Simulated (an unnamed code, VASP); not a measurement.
# OsAu (Au-Os-Os-Au stack, (111) layers) in two plane-wave programs, part 2 of 2

Wanted: the spread between two codes on one cell, functional and k mesh. The cell is taken from a series of runs on this material, whose earlier steps may have relaxed, scaled, displaced or heated it; both programs get it as it stands.

VASP 6.6.1 and the unnamed code.

So far: Set-up; VASP: zone-centre phonons, PBEsol.

### Step 3. The unnamed code: zone-centre phonons, PBEsol

Level of this step: the unnamed code beside VASP: Kohn-Sham DFT, plane waves, PBEsol (unnamed code).

The unnamed code runs on its PAW soft_1 files.

The same cell, functional, mesh and smearing now go to the unnamed code, which takes its cutoff from its data sets.

input.yaml reads:

```yaml
crystal:
  lattice:
    - [2.7382497625, 0.0, 0.0]
    - [-1.3691248813, 2.3713938562, 0.0]
    - [0.0, 0.0, 37.0736010072]
  atoms:
    - { symbol: Au, position: [0.0, 0.0, 0.1446010215] }
    - { symbol: Os, position: [0.3333333333, 0.6666666667, 0.2109524776] }
    - { symbol: Os, position: [0.6666666667, 0.3333333333, 0.2647714748] }
    - { symbol: Au, position: [0.0, 0.0, 0.3311229309] }
  periodic: [true, true, false]
kpoints:
  mp_grid: { grid: [6, 6, 1] }
hamiltonian:
  xc: pbesol
  pseudopotentials: { kind: paw, paw: { folder: soft_1 }, xc_functional: pbe }
scf:
  occupations: { method: methfessel_paxton, width: 0.2 }
output:
  eigenvalues: true
phonons:
  method: dfpt
  qmesh: [2, 2, 1]
  temperatures: { t_max: 1000, t_step: 50 }
  qpath:
    path:
      - [0.0, 0.0, 0.0]
      - [0.5, 0.0, 0.0]
      - [0.33333333, 0.33333333, 0.0]
      - [0.0, 0.0, 0.0]
    npoints: 10
```

On the command line:

```bash
$ dft run input.yaml --threads 4 --pin off --max-ram 12288MiB --backend cpu --events-out ev --progress --plain --runs-dir out
```

Numbers of over 12 decimals in the logs are rounded to 6 here.

The log of the run:

```text
Warning: crystal.symmetry: narrowed to the stabiliser of the run's FFT grids — unitary ops 12 → 6. A phonons.method: dfpt run fills in the rows of the dynamical matrix that it does not solve by its symmetry operations, which is exact only for operations that map its FFT grids onto themselves: filled in by any other, the frequencies could depend on the order in which like atoms are typed, or, by more than the grids' own error, on where the crystal sits among the grids' points. Excluded: 6 operations. The run can therefore solve more perturbations, solve them on more k-points, or both, and cost more. [rest of the remark cut]
Engine: dft, aarch64-unknown-linux-gnu
Pseudopotentials: kind: paw
Pseudopotential: Au, paw, valence charge 19, recommended cutoff 420 eV (normal), soft_1/Au.paw
Pseudopotential: Os, paw, valence charge 16, recommended cutoff 420 eV (normal), soft_1/Os.paw
Functional definition: PBEsol
  exchange = pbesol_x
  correlation = pbesol_c
Crystal: 4 atoms, lattice volume = 240.736 Å³
Basis set: ecut = 420 eV, 4725 PW (Γ), exchange–correlation on 40×40×500 points (8 copies of the dense FFT grid, shifted against one another)
Bands: 42, of which v1, the nominal top of the filled ones, is band 35 counted from 1 (34 counted from 0)
Symmetry: 12 space group operations
k-points: 7 of 36 (irreducible under 6 space group operations, time reversal used)
Non-local potential: Au, projectors of the file, l = 0: 3, l = 1: 2, l = 2: 2, l = 3: 1
Non-local potential: Os, projectors of the file, l = 0: 3, l = 1: 2, l = 2: 2, l = 3: 1
PAW form: soft (Blöchl's): semilocal exchange-correlation on the pseudo side does not see the compensation charge
PAW frozen core: Au, regenerated for the run's functional, and the local potential with it (the file was generated under x = pbe(κ = 0.804, μ = 0.219515), c = pbe(β = 0.066725))
PAW frozen core: Os, regenerated for the run's functional, and the local potential with it (the file was generated under x = pbe(κ = 0.804, μ = 0.219515), c = pbe(β = 0.066725))
PAW one-centre angular grid: Au, 590 points (default); XC on 64 Gauss nodes
PAW one-centre angular grid: Os, 590 points (default); XC on 64 Gauss nodes
Initial density: superposition of atomic densities (neutral atoms: chi_scale 0, normalization atom)
Initial wavefunctions: pseudopotential atomic-orbital guess
Functional: x = pbesol(κ = 0.804, μ = 0.123457), c = pbesol(β = 0.046)
SCF iter   1: F=—  HF=-48524.383316 eV  |F-HF|=—  |Δ(HF+E_count)|=         —  Δρ=6.70e-2  dr2=6.54e1  ethr=3.10e-3  ⟨swp⟩=15.6  Hψ=2315  notcnv=0
preconditioner: auto → LDOS  [metal: Δε(μ)=0.009 eV  Ē_g=6.979 eV  σ=0.200 eV  W_gap=0.04  n_scr=26 (ndim 8)  ℏωp=14.8 eV  f_vac=0.711  D(μ)=6.13/eV (n_scr^D=24)  β→1.0]
SCF iter   2: F=—  HF=-48522.436442 eV  |F-HF|=—  |Δ(HF+E_count)|=    1.95e0  S|Δr|=    0.00e0  Δρ=5.08e-2  dr2=1.02e1  ethr=3.10e-3  ⟨swp⟩=4.4  Hψ=914  notcnv=0  defer=6
SCF iter   3: F=—  HF=-48520.857896 eV  |F-HF|=—  |Δ(HF+E_count)|=    1.58e0  S|Δr|=    0.00e0  Δρ=1.68e-2  dr2=2.07e0  ethr=3.10e-3  ⟨swp⟩=4.3  Hψ=889  notcnv=0  defer=8
SCF iter   4: F=—  HF=-48520.448220 eV  |F-HF|=—  |Δ(HF+E_count)|=   4.10e-1  S|Δr|=    0.00e0  Δρ=6.26e-3  dr2=4.38e-1  ethr=2.96e-3  ⟨swp⟩=3.9  Hψ=799  notcnv=0  defer=8
SCF iter   5: F=—  HF=-48520.434998 eV  |F-HF|=—  |Δ(HF+E_count)|=   1.32e-2  S|Δr|=    0.00e0  Δρ=2.55e-3  dr2=3.44e-2  ethr=6.25e-4  ⟨swp⟩=2.7  Hψ=516  notcnv=0  defer=8
SCF iter   6: F=—  HF=-48520.436796 eV  |F-HF|=—  |Δ(HF+E_count)|=   1.80e-3  S|Δr|=    0.00e0  Δρ=1.18e-3  dr2=1.20e-2  ethr=4.92e-5  ⟨swp⟩=3.9  Hψ=711  notcnv=0  defer=8
SCF iter   7: F=—  HF=-48520.435318 eV  |F-HF|=—  |Δ(HF+E_count)|=   1.48e-3  S|Δr|=    0.00e0  Δρ=4.05e-4  dr2=5.18e-4  ethr=1.71e-5  ⟨swp⟩=2.9  Hψ=488  notcnv=0  defer=8
SCF iter   8: F=—  HF=-48520.435229 eV  |F-HF|=—  |Δ(HF+E_count)|=   8.87e-5  S|Δr|=    0.00e0  Δρ=9.64e-5  dr2=1.55e-5  ethr=7.40e-7  ⟨swp⟩=3.7  Hψ=739  notcnv=0  defer=8
SCF iter   9: F=—  HF=-48520.435237 eV  |F-HF|=—  |Δ(HF+E_count)|=   8.19e-6  S|Δr|=    0.00e0  Δρ=2.56e-5  dr2=1.71e-6  ethr=2.22e-8  ⟨swp⟩=3.6  Hψ=673  notcnv=0  defer=8
SCF iter  10: F=—  HF=-48520.435211 eV  |F-HF|=—  |Δ(HF+E_count)|=   2.68e-5  S|Δr|=    0.00e0  Δρ=3.23e-6  dr2=2.74e-8  ethr=2.45e-9  ⟨swp⟩=3.6  Hψ=683  notcnv=0  defer=8
SCF iter  11: F=—  HF=-48520.435211 eV  |F-HF|=—  |Δ(HF+E_count)|=   2.19e-7  S|Δr|=    0.00e0  Δρ=8.82e-7  dr2=1.42e-9  ethr=3.92e-11  ⟨swp⟩=4.0  Hψ=703  notcnv=0  defer=8
SCF iter  12: F=—  HF=-48520.435211 eV  |F-HF|=—  |Δ(HF+E_count)|=   4.38e-9  S|Δr|=    0.00e0  Δρ=2.32e-7  dr2=1.81e-10  ethr=2.03e-12  ⟨swp⟩=4.3  Hψ=830  notcnv=0  defer=8
SCF iter  13: F=-48520.435211 eV  HF=-48520.435211 eV  |F-HF|=2.55e-10  |Δ(HF+E_count)|=   1.08e-9  S|Δr|=    0.00e0  Δρ=5.15e-8  dr2=3.50e-12  ethr=1.00e-12  ⟨swp⟩=23.7  Hψ=2844  notcnv=0
SCF 1 converged in 13 iterations: F = -48520.435211 eV  dr2 = 3.50e-12
  greatest PAW one-centre occupation: 1.000 electrons in one spin orbital (limit 2), on the Au atom at site 3 (counted from 0), in its partial waves of l = 0
phonons: the bands overlap, so this run is a metal and interpolates without the dipole-dipole term. If the crystal is really an insulator or semiconductor, its LO-TO splitting is missing
NSCF: frozen V_eff on 7 k-points
WARN: eigensolver did not converge (k=0): 1 band(s) unlocked after 2 eigensolves, warm-restarted (20 sweeps on the last) at ethr=2.74e-12 eV (storage-precision floor; scheduled 1.00e-12 eV) (lowest unlocked band 41, counted from 0; max residual 8.97e-4 eV among the unlocked bands, 8.97e-4 eV over every band; other slots of this pass that fall short are told together in one closing line; warning suppressed until the next SCF loop or pass starts)
WARN: eigensolver did not converge in 4 slots of this pass, the one above among them; of largest residual over every band (k=0): 1 band(s) unlocked (lowest unlocked band 41, counted from 0; max residual 8.97e-4 eV among the unlocked bands, 8.97e-4 eV over every band); of lowest unlocked band (k=0): band 41
NSCF: frozen V_eff on 13 k-points
DFPT response loops at q = (0, 0, 0) (fractional): preconditioner auto → none (partly filled bands, converged f_vac=0.710); β = 0.50; Broyden in place of MSR1
NSCF: frozen V_eff on 26 k-points
DFPT response loops at q = (0, -0.5, 0) (fractional): mixed as the last ones told, above
SCF converged after 13 iterations
Stability not checked: this state was not tested for a lower state beside it, because cold or Methfessel-Paxton smearing, or corrected tetrahedra, fill the levels in a way that the test cannot read (fill_not_monotonic; see scf.lower_state_search)
Free energy (F): -48520.435211 eV
Harris-Foulkes:  -48520.435211 eV  (|F-HF|=2.55e-10)
Internal energy: -48520.429958 eV  (E = F + TS)
E sigma→0 (E₀):  -48520.433898 eV
Entropy (-TS):   -0.005253 eV (-1.313 meV/atom)
Fermi energy:    -5.327260 eV
--- Per-component energies (eV) ---
  E_band       = -2545.808037
  E_kinetic    = 2138.952480
  E_local      = -428160.623734  (includes V_loc(G=0)·N_el)
  E_nonlocal   = 601.442848
  E_hartree    = 212593.370157
  E_xc         = -892.320943
  E_vxc        = -1012.609643  (∫ρ·V_xc dr)
  E_paw        = -37009.864163  (= ΣΔE_a)
  E_vpaw       = -1299.714273  (= ΣTr[D̂ρ^β])
  E_aug_tail   = 0.004030  (compensation charges beyond the density's cutoff)
  E_ewald      = 202207.494318
  E_core_change = 1.115049  (= ΣΔE_core)
  E_smearing   = -0.005253  (= −TS)
  E_closure    = -0.000000  (closes the sum)
  Σ components = -48520.435211   (vs F -48520.435211, Δ=0.00e0)
--- Band table (eV; the first three rows and the last of 7) ---
  k-point 0: bands = [... 31 lower, -8.0872, -7.8118, -7.8118, -7.8113, -6.7533, -5.5891, -5.5891, -5.5106, ... 3 higher]
  k-point 1: bands = [... 31 lower, -8.4044, -7.8318, -7.8051, -7.3439, -6.6028, -5.5878, -5.5056, -4.4941, ... 3 higher]
  k-point 2: bands = [... 31 lower, -8.0189, -7.6059, -6.9309, -6.1387, -5.2597, -4.2263, -4.1679, -3.4772, ... 3 higher]
  k-point 6: bands = [... 31 lower, -7.6211, -7.0859, -5.2154, -4.2517, -4.2517, -1.3804, -0.6703, -0.1205, ... 3 higher]
--- Phonons (Γ-DFPT): 8 representative perturbations + reference (Σ response iterations 42) ---
  ASR residual: 4.046e-4 → 0.000e0 eV/Å²; symmetrization residual: 1.894e-4 eV/Å²
  The last average, over the group as it would stand without the narrowing to the FFT grids, took up to 4.810e-6 eV/Å² of the zone centre's force constants
  ASR residual per site (eV/Å²): 1.77e-4 4.05e-4 3.94e-4 1.68e-4
  Γ frequencies (cm⁻¹): 0.00 0.00 0.00 25.39 25.39 42.88 42.88 77.46 111.35 137.21 137.21 205.26
--- Phonons (arbitrary-q DFPT): 2 irreducible q on the 2×2×1 mesh ---
  q = [0.0000, 0.0000, 0.0000] (star 1, of the zone-centre solve; hermiticity 2.24e-5, symmetrization 2.65e-11, taken by the last average 2.85e-7): -0.00 -0.00 0.00 25.39 25.39 42.88 42.88 77.46 111.35 137.21 137.21 205.26
  q = [0.0000, -0.5000, 0.0000] (star 3, 12 solved perturbations on 13 of 36 k-point pairs; hermiticity 1.05e-5, symmetrization 1.22e-6, taken by the last average 1.60e-6): 36.06 62.13 63.36 73.47 78.63 98.97 101.05 125.40 171.59 181.14 192.26 195.91
  sum rule: each row above includes the acoustic sum rule's correction from the zone centre's row sums; it moved no ω² by more than (0.76 cm⁻¹)²
  mesh force constants: q→R imaginary residual 8.84e-18; ASR residual 4.046e-4 → 0.000e0 eV/Å²; symmetrization residual 1.421e-14 eV/Å²
  interpolated dispersion: 31 rows × 12 modes
  density of states and harmonic sums: on the 26×26×1 q-mesh, interpolated from the force constants of a 2×2×1 supercell (no non-analytic term)
  largest difference from the sums on the solved wave vectors: F 1.24e-1 eV, S 1.88e-4 and C_V 6.42e-5 eV/K
  zero-point energy: 0.080204 eV/cell   skipped modes (ω ≤ 0): 3   left out of the sums: 3.70e-4 of the cell's modes: C_V's classical limit lies that fraction below 3 k_B per atom; for a crystal, a wire or a layer, F and S can be off by more, and a phonons.interpolated_qmesh denser along its periods is the remedy for the sampling
```

Elapsed: 2 min, on 4 threads of Arm Neoverse V1, shared host; peak memory 1.1 GiB.

In the SCF lines HF is the Harris–Foulkes energy and dr2 the Hartree energy of the density residual, in eV; the loop may stop once dr2 is under the threshold and the program's other checks hold. Hψ counts applications of the Hamiltonian.

### Step 4. Comparison

Known differences besides the potentials themselves: the unnamed code cuts the interaction across the vacuum, VASP repeats the sheet without a dipole correction; VASP's run holds the zone centre alone; the data sets hold 70 valence electrons in the unnamed code (on its PAW soft_1 files) and 38 in VASP; the cutoff is 420 eV in the unnamed code and 600 eV in VASP; the unnamed code makes its cores anew for this functional, VASP keeps those of its PBE data sets. Total energies have different zeros and are not compared.

The two programs side by side:

```tsv
quantity	unnamed code	VASP	difference
optical mode 1 to 2 (cm⁻¹)	25.4	25.6	-0.2
optical mode 3 to 4 (cm⁻¹)	42.9	42.8	+0.1
optical mode 5 (cm⁻¹)	77.5	77.5	-0.01 %
optical mode 6 (cm⁻¹)	111.3	111.6	-0.22 %
optical mode 7 to 8 (cm⁻¹)	137.2	136.6	+0.42 %
optical mode 9 (cm⁻¹)	205.3	208.0	-1.32 %
```

Modes are paired by rising frequency, not by their patterns, so a pair may set unlike modes beside each other; they are those without the splitting of longitudinal modes. Where the cell holds vacuum, a pressure given here is an average over it and none of the material.

### Step 5. What came out

- r.m.s. difference of the optical zone-centre modes, each program's sorted by frequency (zone-centre phonons, PBEsol): 0.96 cm⁻¹
- difference in optical mode 9 (zone-centre phonons, PBEsol): -1.3 %

In words: The r.m.s. difference of the optical zone-centre modes, each program's sorted by frequency is 0.96 cm⁻¹ (zone-centre phonons, PBEsol). The data sets hold unlike numbers of valence electrons (70 in the unnamed code and 38 in VASP), so part of the differences may come from the potentials. Among the rows given in per cent, the largest difference of the zone-centre phonons, PBEsol pair is in optical mode 9, -1.3 %. How closely two codes agree says nothing of how well the functional describes the real material.

[Lines on the potential files, build, host, timing and source positions are cut from VASP's logs without a mark.]

[Logs are printed without paths, hosts, clocks, repeated set-up lines and the standing remarks that a program may print on its own settings, such as how far it seeks lower states.]

[Hosts, paths, dates, database ids (printed as entryN), source tags and the programs' standing remarks are cut or masked in the printed files.]

[VASP runs that did not converge can be left out without a line of their own.]
